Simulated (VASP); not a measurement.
OSZICAR of a VASP run on HgSe (zinc blende):

**OSZICAR**
```
       N       E                     dE             d eps       ncg     rms          rms(c)
DAV:   1     0.114432690288E+03    0.11443E+03   -0.86032E+03  1888   0.122E+03
DAV:   2     0.633657965280E+00   -0.11380E+03   -0.10825E+03  2072   0.281E+02
DAV:   3    -0.434519859871E+01   -0.49789E+01   -0.49551E+01  2237   0.602E+01
DAV:   4    -0.437460015925E+01   -0.29402E-01   -0.29396E-01  2042   0.468E+00
DAV:   5    -0.437475728965E+01   -0.15713E-03   -0.15713E-03  2217   0.329E-01    0.758E+00
DAV:   6    -0.407917916190E+01    0.29558E+00   -0.62258E-01  2693   0.121E+01    0.589E+00
DAV:   7    -0.406981410351E+01    0.93651E-02   -0.12935E-01  2017   0.298E+00    0.265E+00
DAV:   8    -0.406907069182E+01    0.74341E-03   -0.15990E-02  1952   0.183E+00    0.217E-01
DAV:   9    -0.406889920934E+01    0.17148E-03   -0.22097E-03  2222   0.746E-01    0.856E-02
DAV:  10    -0.406889970794E+01   -0.49860E-06   -0.20509E-04  1957   0.212E-01    0.326E-02
DAV:  11    -0.406891612451E+01   -0.16417E-04   -0.52974E-05  1907   0.844E-02    0.137E-02
DAV:  12    -0.406891398063E+01    0.21439E-05   -0.12648E-05  2122   0.555E-02    0.523E-03
DAV:  13    -0.406891427666E+01   -0.29603E-06   -0.16358E-06  1892   0.846E-03    0.281E-03
DAV:  14    -0.406891419227E+01    0.84391E-07   -0.15791E-07  1683   0.465E-03
   1 F= -.46506167E+01 E0= -.46506167E+01  d E =0.000000E+00
```

Question: Which electronic solver shows in the log?

Answer: It is blocked Davidson (ALGO = Normal, or the opening steps of other solvers). The INCAR had ALGO = Normal.

Question: Can the final energy be trusted as converged?

Answer: Self-consistency was reached. It stopped with EDIFF = 1E-7, NELM = 100 (PBE GGA with D3 dispersion (zero damping), plane waves, VASP's PBE PAW potentials (set 64)).

The compound is HgSe in the zinc blende structure. It was relaxed first.
